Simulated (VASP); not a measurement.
# Settings for Ta₈H: nudged elastic band

Ta₈H, defect, 9 atoms in the cell. PBE, nudged elastic band; PAW potentials Ta_pv, H (PBE set). VASP 6.6.1.

Wanted: barrier within 0.02 eV.

Path: an interstitial H atom hops to the next site of its kind; Moving images: 3.

The series start from Cutoff ENCUT (eV): 250; k mesh: 4 × 4 × 4; SCF threshold EDIFF (eV): 1e-5; PREC: Normal; LREAL: no. Each series keeps the choices made before it, and each single choice may use up half of a tolerance. Times cover all steps of a run.

## Cutoff ENCUT (eV)

| Cutoff ENCUT (eV) | Barrier (eV) | Time (s) |
|---|---|---|
| 200 | 0.221 | 215 |
| 250 | 0.217 | 239 |
| 300 | 0.215 | 240 |
| 350 | 0.215 | 249 |
| 400 (reference) | 0.216 | 259 |

Chosen: 200, the loosest value from which every tighter one stays within half of the tolerance.

## k mesh

| k mesh | Barrier (eV) | Time (s) |
|---|---|---|
| 2 × 2 × 2 | 0.239 | 69 |
| 3 × 3 × 3 | 0.169 | 78 |
| 4 × 4 × 4 | 0.221 | 215 |
| 5 × 5 × 5 (reference) | 0.195 | 144 |

Chosen: 5 × 5 × 5; the next looser run is off by more than half of the tolerance, so convergence isn't shown beyond this value.

## SCF threshold EDIFF (eV)

| SCF threshold EDIFF (eV) | Barrier (eV) | Time (s) |
|---|---|---|
| 0.001 | 0.195 | 146 |
| 0.0001 | 0.195 | 174 |
| 1e-5 | 0.195 | 144 |
| 1e-6 (reference) | 0.195 | 208 |

Chosen: 0.001.

## PREC

| PREC | Barrier (eV) | Time (s) |
|---|---|---|
| Normal | 0.195 | 146 |
| Accurate | 0.195 | 185 |

Chosen: Normal; no other choice that stays within half of the tolerance saves 30 % of the time.

## LREAL

| LREAL | Barrier (eV) | Time (s) |
|---|---|---|
| no | 0.195 | 146 |
| Auto | 0.195 | 191 |

Chosen: no.

## All choices together

| Input | Barrier (eV) | Time (s) |
|---|---|---|
| chosen settings | 0.195 | 146 |
| reference settings throughout | 0.192 | 458 |

The chosen settings stay within the tolerance of the reference run, but the reference itself isn't shown to be converged in: k mesh.

## The input

INCAR.step1:
```
ALGO = Normal
EDIFF = 0.001
EDIFFG = -0.02
ENCUT = 200
IBRION = 2
ISIF = 2
ISMEAR = 1
KPAR = 6
LASPH = T
LCHARG = F
LREAL = F
LWAVE = F
NELM = 100
NSW = 100
POTIM = 0.5
PREC = Normal
SIGMA = 0.1
```

INCAR.step3:
```
ALGO = Normal
EDIFF = 0.001
EDIFFG = -0.05
ENCUT = 200
IBRION = 1
IMAGES = 3
ISMEAR = 1
KPAR = 2
LASPH = T
LCHARG = F
LREAL = F
LWAVE = F
NELM = 100
NSW = 200
POTIM = 0.3
PREC = Normal
SIGMA = 0.1
SPRING = -5
```

KPOINTS:
```
Automatic mesh
0
Gamma
  5 5 5
  0 0 0
```

00/POSCAR:
```
Ta8H
1.0
   -3.3025600000      3.3025600000      3.3025600000
    3.3025600000     -3.3025600000      3.3025600000
    3.3025600000      3.3025600000     -3.3025600000
Ta H
8 1
Direct
    0.9967846934      0.9907424511      0.9875271445
    0.9939577578      0.9907424511      0.5032153066
    0.9985002910      0.5012028915      0.9972973995
    0.9967846934      0.5092575489      0.5060422422
    0.4960945080      0.9987971085      0.9972973995
    0.5027026005      0.9987971085      0.5014997090
    0.5027026005      0.5012028915      0.0039054920
    0.5124728555      0.5092575489      0.5032153066
    0.1250000000      0.2500000000      0.3750000000
```

01/POSCAR:
```
Ta8H
1.0
   -3.3025600000      3.3025600000      3.3025600000
    3.3025600000     -3.3025600000      3.3025600000
    3.3025600000      3.3025600000     -3.3025600000
Ta H
8 1
Direct
    0.9966169459      0.9860520332      0.9913674524
    0.9950973194      0.9888867043      0.5062105994
    0.9973544743      0.4982124219      0.9991420680
    0.9966169459      0.5052494935      0.5105649127
    0.4960479425      0.9949054141      1.0011425252
    0.5026373604      0.9966146047      0.5048970894
    0.5026373604      0.4977402710      0.0060227557
    0.5130104494      0.5045697602      0.5084406922
    0.1249812020      0.2777692970      0.3472119049
```

02/POSCAR:
```
Ta8H
1.0
   -3.3025600000      3.3025600000      3.3025600000
    3.3025600000     -3.3025600000      3.3025600000
    3.3025600000      3.3025600000     -3.3025600000
Ta H
8 1
Direct
    0.9965386907      0.9815494457      0.9954717312
    0.9962295475      0.9870607502      0.5091687764
    0.9962204930      0.4952543930      1.0009661209
    0.9965386908      0.5010669596      0.5149892450
    0.4960294807      0.9910433475      1.0049861303
    0.5026137601      0.9945172379      0.5082610569
    0.5026137601      0.4943527032      0.0080965221
    0.5132651555      0.4996323049      0.5136328397
    0.1249504215      0.3055228511      0.3194275705
```

03/POSCAR:
```
Ta8H
1.0
   -3.3025600000      3.3025600000      3.3025600000
    3.3025600000     -3.3025600000      3.3025600000
    3.3025600000      3.3025600000     -3.3025600000
Ta H
8 1
Direct
    0.9966181274      0.9774796790      0.9999397854
    0.9973531332      0.9852506186      0.5121025304
    0.9950953791      0.4923196939      1.0027756696
    0.9966181274      0.4966783420      0.5191384484
    0.4960456782      0.9872509009      1.0087947742
    0.5026392419      0.9921381058      0.5116290199
    0.5026392418      0.4910102219      0.0105011360
    0.5130098697      0.4945495103      0.5184603625
    0.1249812012      0.3333229278      0.2916582735
```

04/POSCAR:
```
Ta8H
1.0
   -3.3025600000      3.3025600000      3.3025600000
    3.3025600000     -3.3025600000      3.3025600000
    3.3025600000      3.3025600000     -3.3025600000
Ta H
8 1
Direct
    0.9967870708      0.9736394231      1.0046301301
    0.9984972683      0.9834047174      0.5150925509
    0.9939541703      0.4893240403      1.0046301301
    0.9967870708      0.4921569408      0.5231476477
    0.4960899443      0.9834047174      1.0126852269
    0.5027063937      0.9900211668      0.5150925509
    0.5027063937      0.4876138428      0.0126852269
    0.5124716880      0.4893240403      0.5231476477
    0.1250000000      0.3611111111      0.2638888889
```

POSCAR.step1:
```
Ta8H
1.0
   -3.3025600000      3.3025600000      3.3025600000
    3.3025600000     -3.3025600000      3.3025600000
    3.3025600000      3.3025600000     -3.3025600000
Ta H
8 1
Direct
    0.0000000000      0.0000000000      0.0000000000
    0.0000000000      0.0000000000      0.5000000000
    0.0000000000      0.5000000000      0.0000000000
    0.0000000000      0.5000000000      0.5000000000
    0.5000000000      0.0000000000      0.0000000000
    0.5000000000      0.0000000000      0.5000000000
    0.5000000000      0.5000000000      0.0000000000
    0.5000000000      0.5000000000      0.5000000000
    0.1250000000      0.2500000000      0.3750000000
```

POSCAR.step2:
```
Ta8H
1.0
   -3.3025600000      3.3025600000      3.3025600000
    3.3025600000     -3.3025600000      3.3025600000
    3.3025600000      3.3025600000     -3.3025600000
Ta H
8 1
Direct
    0.0000000000      0.0000000000      0.0000000000
    0.0000000000      0.0000000000      0.5000000000
    0.0000000000      0.5000000000      0.0000000000
    0.0000000000      0.5000000000      0.5000000000
    0.5000000000      0.0000000000      0.0000000000
    0.5000000000      0.0000000000      0.5000000000
    0.5000000000      0.5000000000      0.0000000000
    0.5000000000      0.5000000000      0.5000000000
    0.1250000000      0.3750000000      0.2500000000
```

Commands (each step's output is kept before the next begins):
```
cat potpaw_PBE.64/Ta_pv/POTCAR potpaw_PBE.64/H/POTCAR > POTCAR
cp INCAR.step1 INCAR
cp POSCAR.step1 POSCAR
mpirun -np 6 vasp_std > vasp.out
cp POSCAR.step2 POSCAR
mpirun -np 6 vasp_std > vasp.out
# 00 and 04 hold the relaxed ends, the second shifted as a whole so that the mean position stays; the images between are interpolated (pair-distance (IDPP))
cp INCAR.step3 INCAR
mpirun -np 6 vasp_std > vasp.out
```

Limits: the cell holds 9 atoms, so the vacancy or interstitial meets its own images and the barrier isn't that of a lone defect.

The chosen input took VASP 6.6.1 146 s on 6 cores (Intel Xeon Platinum 8259CL @ 2.50GHz (Skylake/Cascade Lake)), a shared host.
